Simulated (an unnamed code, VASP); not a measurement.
## Te2MoPtS2 (1T-PtS2 under 2H-MoTe2, AC) in two plane-wave programs

Wanted: the spread between two codes on one cell, functional and k mesh. The cell is taken from a series of runs on this material, whose earlier steps may have relaxed, scaled, displaced or heated it; both programs get it as it stands.

Calculated with the unnamed code; plane waves, with VASP 6.6.1 beside it; PBE with D3(BJ).

## (1) The starting structure

The cell holds 6 atoms: 2 S, 1 Pt, 2 Te and 1 Mo. Its edges and angles: a = 3.527 Å, b = 3.527 Å, c = 27.098 Å, α = 90.0°, β = 90.0°, γ = 120.0°. Vacuum lies along c.

Coordinates:

```cif
data_structure
_symmetry_space_group_name_H-M 'P 1'
_symmetry_Int_Tables_number 1
_cell_length_a 3.5271
_cell_length_b 3.5271
_cell_length_c 27.0982
_cell_angle_alpha 90.000
_cell_angle_beta 90.000
_cell_angle_gamma 120.000
_cell_volume 291.94
loop_
_atom_site_label
_atom_site_type_symbol
_atom_site_fract_x
_atom_site_fract_y
_atom_site_fract_z
_atom_site_occupancy
S1 S 0.66667 0.33333 0.33213 1
S2 S 0.33333 0.66667 0.42439 1
Pt3 Pt 0.00000 0.00000 0.37832 1
Te4 Te 0.00000 0.00000 0.53458 1
Te5 Te 0.00000 0.00000 0.66787 1
Mo6 Mo 0.66667 0.33333 0.60115 1
```

## (2) VASP: single point, PBE with D3(BJ)

With cell and atoms fixed, the geometry can't cause a difference; cores, projectors, grids and the points listed under the comparison can.

Lines of VASP's logs that name or quote its potential files are left out.

INCAR

```
SYSTEM = Te2MoPtS2
PREC = Accurate
ENCUT = 400
EDIFF = 1E-06
NELM = 120
ISMEAR = -1
SIGMA = 0.02585
LREAL = .FALSE.
ALGO = Normal
GGA = PE
IVDW = 12
NBANDS = 30
LASPH = .TRUE.
LORBIT = 11
LWAVE = .FALSE.
LCHARG = .FALSE.
ISIF = 2
LDIPOL = .TRUE.
IDIPOL = 3
DIPOL = 0.5 0.5 0.488
LVHAR = .TRUE.
GGA_COMPAT = .FALSE.
EFERMI = MIDGAP
NELMDL = -8
KPAR = 2
```

POSCAR

```
Te2MoPtS2
1.0
    3.5270657834      0.0000000000      0.0000000000
   -1.7635328917      3.0545285692      0.0000000000
    0.0000000000      0.0000000000     27.0982008359
S Pt Te Mo
2 1 2 1
Direct
    0.6666666667      0.3333333333      0.3321253708
    0.3333333333      0.6666666667      0.4243862715
    0.0000000000      0.0000000000      0.3783210396
    0.0000000000      0.0000000000      0.5345812196
    0.0000000000      0.0000000000      0.6678746292
    0.6666666667      0.3333333333      0.6011468295
```

KPOINTS

```
Automatic mesh
0
Gamma
18 18 1
0 0 0
```

Potentials, in the order of the species: S, Pt, Te and Mo_sv (PBE family, release 64).

Launch:

```sh
$ mpirun -np 2 vasp_std
```

Numbers of over 12 decimals in the logs are rounded to 6 here.

What it wrote:

```text
[banner, memory and clock lines left out]
running    2 mpi-ranks, on    1 nodes
 distrk:  each k-point on    1 cores,    2 groups
 distr:  one band on    1 cores,    1 groups

 POSCAR found type information on POSCAR S PtTeMo
 POSCAR found :  4 types and       6 ions
 LDA part: xc-table for (Slater+PW92), standard interpolation
 POSCAR, INCAR and KPOINTS ok, starting setup
 FFT: planning ... GRIDC
 FFT: planning ... GRID_SOFT
 FFT: planning ... GRID
 WAVECAR not read
 entering main loop
       N       E                     dE             d eps       ncg     rms          rms(c)
DAV:   1     0.276016758337E+03    0.27602E+03   -0.19670E+04  2804   0.106E+03
DAV:   2    -0.116669726534E+02   -0.28768E+03   -0.27856E+03  2914   0.234E+02
DAV:   3    -0.345486408964E+02   -0.22882E+02   -0.22196E+02  2738   0.638E+01
DAV:   4    -0.353959738403E+02   -0.84733E+00   -0.83817E+00  3192   0.125E+01
DAV:   5    -0.354138180499E+02   -0.17844E-01   -0.17817E-01  2694   0.181E+00
DAV:   6    -0.354144627441E+02   -0.64469E-03   -0.64461E-03  3246   0.335E-01
DAV:   7    -0.354144831242E+02   -0.20380E-04   -0.20380E-04  2824   0.534E-02
DAV:   8    -0.354144839485E+02   -0.82433E-06   -0.82432E-06  2402   0.928E-03    0.234E+01
DAV:   9    -0.338912708205E+02    0.15232E+01   -0.10200E+01  2256   0.241E+01    0.139E+01
DAV:  10    -0.336867581785E+02    0.20451E+00   -0.36651E+00  2312   0.150E+01    0.631E+00
DAV:  11    -0.334441456558E+02    0.24261E+00   -0.86172E-01  2302   0.652E+00    0.247E+00
DAV:  12    -0.333970237440E+02    0.47122E-01   -0.16577E-01  2464   0.373E+00    0.968E-01
DAV:  13    -0.333962350511E+02    0.78869E-03   -0.25118E-02  2554   0.119E+00    0.469E-01
DAV:  14    -0.333955653977E+02    0.66965E-03   -0.39100E-03  2528   0.522E-01    0.280E-01
[...]
DAV:  22    -0.333953128459E+02   -0.93691E-05   -0.15804E-06  2006   0.564E-03    0.474E-03
DAV:  23    -0.333953289068E+02   -0.16061E-04   -0.23164E-06  1930   0.500E-03    0.292E-03
DAV:  24    -0.333953445033E+02   -0.15596E-04   -0.11711E-06  1774   0.299E-03    0.227E-03
DAV:  25    -0.333953570056E+02   -0.12502E-04   -0.47125E-07  1666   0.267E-03    0.180E-03
DAV:  26    -0.333953588139E+02   -0.18083E-05   -0.94996E-08  1464   0.116E-03    0.151E-03
DAV:  27    -0.333953617089E+02   -0.28949E-05   -0.12328E-07  1490   0.115E-03    0.539E-04
DAV:  28    -0.333953627807E+02   -0.10718E-05   -0.46247E-08  1344   0.703E-04    0.557E-04
DAV:  29    -0.333953629830E+02   -0.20230E-06   -0.12292E-08  1164   0.374E-04
   1 F= -.35823197E+02 E0= -.35823197E+02  d E =-.209799E-06
```

From OUTCAR (step 2):

```text
ion  position               nearest neighbor table
   1  0.667  0.333  0.332-   3 2.39   3 2.39   3 2.39
   2  0.333  0.667  0.424-   3 2.39   3 2.39   3 2.39
   3  0.000  0.000  0.378-   2 2.39   2 2.39   2 2.39   1 2.39   1 2.39   1 2.39
   4  0.000  0.000  0.535-   6 2.72   6 2.72   6 2.72   5 3.61
   5  0.000  0.000  0.668-   6 2.72   6 2.72   6 2.72   4 3.61
   6  0.667  0.333  0.601-   4 2.72   4 2.72   4 2.72   5 2.72   5 2.72   5 2.72

  LATTYP: Found a hexagonal cell.
 ALAT       =     3.5270657834
 C/A-ratio  =     7.6829303733

 Subroutine GETGRP returns: Found  6 space group operations
 (whereof  6 operations were pure point group operations)

The static configuration has the point symmetry C_3v.

 Found     37 irreducible k-points:

   k-points           NKPTS =     37   k-points in BZ     NKDIM =     37   number of bands    NBANDS=     30

   dimension x,y,z NGX =    24 NGY =   24 NGZ =  180
   dimension x,y,z NGXF=    48 NGYF=   48 NGZF=  360

   ENCUT  =  400.0 eV  29.40 Ry    5.42 a.u.   5.75  5.75 44.19*2*pi/ulx,y,z

   NELECT =      48.0000    total number of electrons

 k-points in reciprocal lattice and weights: Automatic mesh
   0.00000000  0.00000000  0.00000000       0.003
   0.05555556  0.00000000  0.00000000       0.019
   0.11111111  0.00000000  0.00000000       0.019
   0.16666667  0.00000000  0.00000000       0.019
   0.22222222  0.00000000  0.00000000       0.019
   0.27777778  0.00000000  0.00000000       0.019
   0.33333333  0.00000000  0.00000000       0.019
   0.38888889  0.00000000  0.00000000       0.019
   0.44444444  0.00000000  0.00000000       0.019
[...]
0.33333333  0.27777778  0.00000000       0.037
   0.33333333  0.33333333  0.00000000       0.006

 dipolmoment           0.000000      0.000000     -0.016653 electrons x Angstroem

 average (electrostatic) potential at core
       1 -91.7713       2 -91.8493       3 -74.7767       4 -93.5651       5 -93.5459
       6 -80.8213

 E-fermi :   0.8822

 k-point     1 :       0.0000    0.0000    0.0000
  band No.  band energies     occupation
    ...
     20      -0.8527      2.00000
     21      -0.5317      2.00000
     22      -0.2755      2.00000
     23      -0.2755      2.00000
     24       0.4390      2.00000
     25       2.6076      0.00000
     26       2.6076      0.00000
     27       3.7163      0.00000
     28       3.7163      0.00000
     29       3.9977      0.00000
    ...

 k-point     2 :       0.0556    0.0000    0.0000
  band No.  band energies     occupation
    ...
     20      -0.8292      2.00000
     21      -0.6047      2.00000
     22      -0.3342      2.00000
     23      -0.1702      2.00000
     24       0.4589      2.00000
     25       2.4012      0.00000
     26       2.5507      0.00000
     27       3.5229      0.00000
     28       3.7357      0.00000
     29       3.7547      0.00000
    ...

 k-point     3 :       0.1111    0.0000    0.0000
  band No.  band energies     occupation
    ...
     20      -0.7827      2.00000
     21      -0.6411      2.00000
     22      -0.4931      2.00000
     23      -0.0772      2.00000
     24       0.4575      2.00000
     25       1.9501      0.00000
     26       2.4116      0.00000
     27       3.1155      0.00000
     28       3.2163      0.00000
     29       3.6474      0.00000
    ...

 Edisp (eV)   -2.42783

  Total      -0.27951    -0.27951    -0.18652     0.00000     0.00000     0.00000
  in kB      -1.53392    -1.53392    -1.02364     0.00000     0.00000     0.00000
  external pressure =       -1.36 kB  Pullay stress =        0.00 kB

  energy-cutoff  :      400.00
  volume of cell :      291.94
      direct lattice vectors                 reciprocal lattice vectors
     3.527065783  0.000000000  0.000000000     0.283521789  0.163691381  0.000000000
    -1.763532892  3.054528569  0.000000000     0.000000000  0.327382762  0.000000000
     0.000000000  0.000000000 27.098200836     0.000000000  0.000000000  0.036902819

 POSITION                                       TOTAL-FORCE (eV/Angst)
 -----------------------------------------------------------------------------------
      1.76353      1.01818      9.00000        -0.000000     -0.000000      0.039299
     -0.00000      2.03635     11.50010         0.000000     -0.000000     -0.038377
      0.00000      0.00000     10.25182         0.000000     -0.000000     -0.001775
      0.00000      0.00000     14.48619        -0.000000     -0.000000     -0.013972
      0.00000      0.00000     18.09820        -0.000000      0.000000      0.014520
      1.76353      1.01818     16.29000         0.000000     -0.000000      0.000306
 -----------------------------------------------------------------------------------
    total drift:                               -0.000000      0.000000     -0.000093

  FREE ENERGIE OF THE ION-ELECTRON SYSTEM (eV)
  ---------------------------------------------------
  free  energy   TOTEN  =       -35.8231967298 eV

  energy  without entropy=      -35.8231965200  energy(sigma->0) =      -35.82319662

 vacuum level on the upper side and lower side of the slab         5.462         5.741

 total charge
# of ion       s       p       d       tot
------------------------------------------
    1        1.359   2.280   0.000   3.639
    2        1.364   2.278   0.000   3.642
    3        0.695   0.782   7.980   9.457
    4        1.389   1.974   0.064   3.426
    5        1.384   1.980   0.061   3.425
    6        2.253   6.146   3.981  12.380
--------------------------------------------------
tot          8.443  15.442  12.085  35.970

[... 3 further parts left out ...]
```

(Part 1 of 2 ends here.)

[Lines on the potential files, build, host, timing and source positions are cut from VASP's logs without a mark.]

[Logs are printed without paths, hosts, clocks, repeated set-up lines and the standing remarks that a program may print on its own settings, such as how far it seeks lower states.]

[Hosts, paths, dates, database ids (printed as entryN), source tags and the programs' standing remarks are cut or masked in the printed files.]

[VASP runs that did not converge can be left out without a line of their own.]
